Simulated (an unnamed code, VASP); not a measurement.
# TaSe2 (1T TaSe2 monolayer): VASP beside the unnamed code, part 2 of 2

One calculation is typed for both programs; each brings its own data sets. How far apart do they land? Of the first pair: The structure shown is the start of the unnamed-code relaxation below; VASP solves that cell, so the two are compared at the walk's first step.

VASP 6.6.1 and the unnamed code.

So far. Step 5 (unnamed code: relaxation, PBE): This is the run of step 2 again, met here at its other cell. Step 7 (Side by side): The largest component of a force difference here is 30 meV/Å. Where the cell holds vacuum, a pressure given here is an average over it and none of the material.

### 9. The unnamed code: relaxation, PBE

Level of this step: the unnamed code beside VASP: Kohn-Sham DFT, plane waves, PBE (unnamed code).

The two programs are compared at the cell with which this relaxation starts, whose forces are those of its first step.

The structure compared here is the start of the unnamed-code relaxation; VASP solves that cell, so the two are compared at the walk's first step.

File input.yaml:

```yaml
crystal:
  lattice:
    - [3.5186647294, 0.0, 0.0]
    - [-1.7593323647, 3.0472530431, 0.0]
    - [0.0, 0.0, 16.35]
  atoms:
    - { symbol: Ta, position: [0.0, 0.0, 0.5] }
    - { symbol: Se, position: [0.3333333333, 0.6666666667, 0.6002850619] }
    - { symbol: Se, position: [0.6666666667, 0.3333333333, 0.3997149381] }
kpoints:
  mp_grid: { grid: [8, 8, 1] }
scf:
  occupations: { method: fermi_dirac, width: 0.05 }
  max_iter: 100
  lower_state_search: "off"
hamiltonian:
  xc: pbe
  pseudopotentials: { kind: paw, paw: { folder: soft_1 } }
relax:
  adjacent_minimum: "off"
  f_tol: 0.01
  max_steps: 60
  cell: { fix: [c, alpha, beta] }
```

The run is started by

```console
> dft run input.yaml --threads 4 --pin off --max-ram 10240MiB --backend cpu --events-out ev --progress --plain --runs-dir out
```

Numbers of over 12 decimals in the logs are rounded to 6 here.

Log:

```text
[...]
Crystal: 3 atoms, lattice volume = 175.309 Å³
Basis set: ecut = 420 eV, 3421 PW (Γ), exchange–correlation on 48×48×240 points (8 copies of the dense FFT grid, shifted against one another)
Bands: 27, of which v1, the nominal top of the filled ones, is band 23 counted from 1 (22 counted from 0)
Symmetry: 12 space group operations
[...]
k-points: 10 of 64
[...]
0.000000      -0.000000      -0.019958
  P = ⅓ Tr σ = -0.0314 GPa (-0.314 kbar)
--- Relaxed structure (3 steps of the walk, 2 accepted, 1 SCFs on fresh bases) ---
[...]
cell:  # Å, volume = 174.0039 Å³
    - [3.505543, 0, 0]
    - [-1.752772, 3.035889, 0]
    - [0, 0, 16.35]
  atoms:
    - { symbol: Ta, position: [0, 0, 0.5] }
    - { symbol: Se, position: [0.333333, 0.666667, 0.601055] }
    - { symbol: Se, position: [0.666667, 0.333333, 0.398945] }
[key lines of the parts left out:]
SCF converged after 4 iterations
Free energy (F): -20873.770661 eV
Fermi energy:    1.419515 eV
```

Wall time 2.5 s (4 threads of Arm Neoverse V2, shared host); peak memory 0.47 GiB.

### 10. VASP: single point, PBE, start cell, pair 3

The same cell, functional, mesh and smearing now go to VASP, with its own data sets.

File INCAR:

```
SYSTEM = TaSe2
PREC = Accurate
ENCUT = 400
EDIFF = 1E-06
NELM = 120
ISMEAR = -1
SIGMA = 0.05
LREAL = .FALSE.
ALGO = Normal
GGA = PE
NBANDS = 17
LASPH = .TRUE.
LORBIT = 11
LWAVE = .FALSE.
LCHARG = .FALSE.
ISIF = 2
GGA_COMPAT = .FALSE.
```

File POSCAR:

```
TaSe2
1.0
    3.5186650000      0.0000000000      0.0000000000
   -1.7593320000      3.0472530000      0.0000000000
    0.0000000000      0.0000000000     16.3500000000
Ta Se
1 2
Direct
    0.0000000000      0.0000000000      0.5000000000
    0.3333333333      0.6666666667      0.6002850765
    0.6666666667      0.3333333333      0.3997149235
```

File KPOINTS:

```
Automatic mesh
0
Gamma
8 8 1
0 0 0
```

Potentials, in the order of the species: Ta_pv and Se (PBE family, release 64).

The run is started by

```console
> mpirun -np 1 vasp_std
```

Log:

```text
[... set-up lines as in an earlier step ...]
 entering main loop
       N       E                     dE             d eps       ncg     rms          rms(c)
DAV:   1     0.103280868798E+03    0.10328E+03   -0.95809E+03   428   0.846E+02
DAV:   2    -0.139234744912E+02   -0.11720E+03   -0.11542E+03   446   0.191E+02
DAV:   3    -0.223405567101E+02   -0.84171E+01   -0.83205E+01   484   0.500E+01
DAV:   4    -0.224593619071E+02   -0.11881E+00   -0.11865E+00   456   0.648E+00
[...]
DAV:  18    -0.211588604046E+02   -0.12943E-04   -0.91626E-07   384   0.410E-03    0.188E-03
DAV:  19    -0.211588628339E+02   -0.24293E-05   -0.11256E-07   330   0.119E-03    0.544E-04
DAV:  20    -0.211588637568E+02   -0.92289E-06   -0.49457E-08   334   0.714E-04
   1 F= -.21158864E+02 E0= -.21145457E+02  d E =-.268140E-01
```

From OUTCAR (step 10):

```text
  Total       -0.0735879     -0.0735879      0.3487529     -0.0000000     -0.0000000      0.0000000
  in kB       -0.6725316     -0.6725315      3.1873098     -0.0000001     -0.0000000      0.0000000
  external PRESSURE =       0.6140822 kB  Pullay stress =       0.0000000 kB

 POSITION                                       TOTAL-FORCE (eV/Angst)
 -----------------------------------------------------------------------------------
      0.00000      0.00000      8.17500        -0.000000      0.000000      0.000000
      0.00000      2.03150      9.81466        -0.000000      0.000000      0.113166
      1.75933      1.01575      6.53534         0.000000     -0.000000     -0.113166
 -----------------------------------------------------------------------------------
    total drift:                               -0.000000     -0.000000      0.000000

  FREE ENERGIE OF THE ION-ELECTRON SYSTEM (eV)
  ---------------------------------------------------
  free  energy   TOTEN  =       -21.1588637568 eV

  energy  without entropy=      -21.1320497074  energy(sigma->0) =      -21.14545673

[... 3 further parts left out ...]
[key lines of the parts left out:]
E-fermi :  -1.1592
```

### 11. Differences

What differs besides the data sets and the points named for the pairs above, as far as they apply: the data sets hold 45 valence electrons in the unnamed code (on its PAW soft_1 files) and 23 in VASP. Total energies have different zeros and are not compared.

Forces (eV/Å; atoms numbered as in POSCAR):

```tsv
atom	unnamed code x, y, z	VASP x, y, z
Ta1	0.000, 0.000, 0.000	0.000, 0.000, 0.000
Se2	0.000, 0.000, 0.082	0.000, 0.000, 0.113
Se3	0.000, 0.000, -0.082	0.000, 0.000, -0.113
```

The forces differ by 15 meV/Å r.m.s., which is 27.3 % of the r.m.s. force of 0.053 eV/Å (both taken over all components). Where the cell holds vacuum, a pressure given here is an average over it and none of the material.

### 12. What came out

| Quantity | Value |
| --- | --- |
| r.m.s. force difference (single point, PBE, start cell, pair 1) | 0.40 % of the r.m.s. force |
| r.m.s. force difference (single point, PBE, cell relaxed in part, pair 2) | 14 meV/Å |
| r.m.s. force difference (single point, PBE, start cell, pair 3) | 15 meV/Å |

The r.m.s. force difference is 15 meV/Å (single point, PBE, start cell, pair 3), beyond the 12 meV/Å picked in this series as the mark of a large difference. The data sets hold unlike numbers of valence electrons (45 in the unnamed code and 23 in VASP), so part of the differences may come from the potentials. Single point, PBE, cell relaxed in part, pair 2, VASP with the data sets Ta and Se_sv_GW and a cutoff of 620 eV: r.m.s. force difference goes from 14 to 32 meV/Å; the difference in pressure goes from -0.069 to 0.65 GPa. What causes the difference of the single point, PBE, start cell, pair 3 pair stays open here. 1 further pair of this series is not shown here. Such differences can come from data sets, numerical settings and the points named under the comparisons, not from the functional's error against experiment.

[Lines on the potential files, build, host, timing and source positions are cut from VASP's logs without a mark.]

[Logs are printed without paths, hosts, clocks, repeated set-up lines and the standing remarks that a program may print on its own settings, such as how far it seeks lower states.]

[Hosts, paths, dates, database ids (printed as entryN), source tags and the programs' standing remarks are cut or masked in the printed files.]

[VASP runs that did not converge can be left out without a line of their own.]
